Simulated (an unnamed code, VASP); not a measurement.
Given: the input of a run of VASP 6.6.1 on HfIn4SiO6.

The input INCAR:

```
SYSTEM = HfIn4SiO6
ALGO = Normal
EDIFF = 1E-7
ENCUT = 520
GGA = PE
ISIF = 2
ISMEAR = -1
KPAR = 4
LASPH = .TRUE.
LCHARG = .FALSE.
LREAL = .FALSE.
LWAVE = .FALSE.
NBANDS = 63
NELM = 60
PREC = Accurate
SIGMA = 0.05
```

File KPOINTS:

```
k-points
0
G
  5 5 4
  0 0 0
```

Contents of POSCAR:

```
HfIn4SiO6
1.0
    5.7364106363      0.0038352325      0.0156932480
   -0.7097294076      6.1486025034     -0.0057880806
   -2.7553075482     -1.4048124548      6.6746735976
Hf In Si O
1 4 1 6
Direct
    0.1179300000      0.0155600000      0.1329200000
    0.3884200000      0.9990100000      0.7289100000
    0.7586500000      0.0084200000      0.4958600000
    0.2346100000      0.4884100000      0.5330000000
    0.5964900000      0.4821100000      0.2052800000
    0.8677800000      0.4402900000      0.8554400000
    0.5531600000      0.3873800000      0.7929000000
    0.9345400000      0.3848300000      0.6559600000
    0.9841400000      0.2621800000      0.0034700000
    0.9908300000      0.6980600000      0.9845200000
    0.0866500000      0.0649300000      0.3937400000
    0.4868000000      0.1088300000      0.2179900000
```

Potentials or basis: VASP PAW PBE potentials, release 64 (Hf_pv, In_d, Si, O).

The run is started by

```console
$ cat potpaw_PBE.64/Hf_pv/POTCAR potpaw_PBE.64/In_d/POTCAR potpaw_PBE.64/Si/POTCAR potpaw_PBE.64/O/POTCAR > POTCAR
$ mpirun -np 4 vasp_std > vasp.out
```

Problem. Translate it to the unnamed code. Potentials there: unnamed-code PAW.

Solution. As run (the cutoff follows the program's own potentials):

File input.yaml:

```yaml
crystal:
  lattice:
    - [5.7364106363, 0.0038352325, 0.015693248]
    - [-0.7097294076, 6.1486025034, -0.0057880806]
    - [-2.7553075482, -1.4048124548, 6.6746735976]
  atoms:
    - { symbol: Hf, position: [0.11793, 0.01556, 0.13292] }
    - { symbol: In, position: [0.38842, 0.99901, 0.72891] }
    - { symbol: In, position: [0.75865, 0.00842, 0.49586] }
    - { symbol: In, position: [0.23461, 0.48841, 0.533] }
    - { symbol: In, position: [0.59649, 0.48211, 0.20528] }
    - { symbol: Si, position: [0.86778, 0.44029, 0.85544] }
    - { symbol: O, position: [0.55316, 0.38738, 0.7929] }
    - { symbol: O, position: [0.93454, 0.38483, 0.65596] }
    - { symbol: O, position: [0.98414, 0.26218, 0.00347] }
    - { symbol: O, position: [0.99083, 0.69806, 0.98452] }
    - { symbol: O, position: [0.08665, 0.06493, 0.39374] }
    - { symbol: O, position: [0.4868, 0.10883, 0.21799] }
hamiltonian:
  xc: pbe
  pseudopotentials: { kind: paw }
kpoints:
  mp_grid: { grid: [5, 5, 4] }
scf:
  occupations: { method: fermi_dirac, width: 0.05 }
output:
  forces: true
  stress: true
  eigenvalues: true
```

Potentials or basis: unnamed-code PAW.

Command:

```sh
$ dft run input.yaml --threads 8 --pin off --max-ram 20480MiB --backend cpu --events-out ev --progress --plain --runs-dir out
```

Both were run:

|  | VASP | unnamed code | unnamed code less VASP |
| --- | --- | --- | --- |
| gap on the k mesh at the Fermi level (eV) | 0.92 | 0.93 | +0.011 |
| least direct gap on the mesh (eV) | 1.19 | 1.20 | +0.008 |
| pressure (GPa) | -1.9 | -1.6 | +0.23 |
| largest component of the traceless stress (GPa) | 0.20 | 0.14 | -0.059 |
| rms of the force components (eV/Å) | 0.123 | 0.106 | -0.0165 |

Atom by atom the forces differ by 0.051 eV/Å (rms over components). The two sets of potentials don't hold the same shells in valence.

Caveats: spin-orbit coupling is left out, which moves the levels of the heavy elements; an odd mesh through Γ misses points on the zone boundary, where band edges often lie (VASP); odd divisions of the mesh miss points on the zone boundary, where band edges often lie, so the gap on the mesh can be too wide (unnamed code); the pressure holds a Pulay correction of +0.3 GPa for the finite cutoff (unnamed code).

How long it took:

- unnamed code: 12 s of wall time on 8 threads of an Arm Neoverse V2, started by `dft run input.yaml --threads 8 --pin off --max-ram 20480MiB --backend cpu --events-out ev --progress --plain --runs-dir out`.

Each run was timed once on a shared host, so it is rough. A run may also have computed things that aren't shown. The unnamed code was a development build. These times show the scale of the cost.
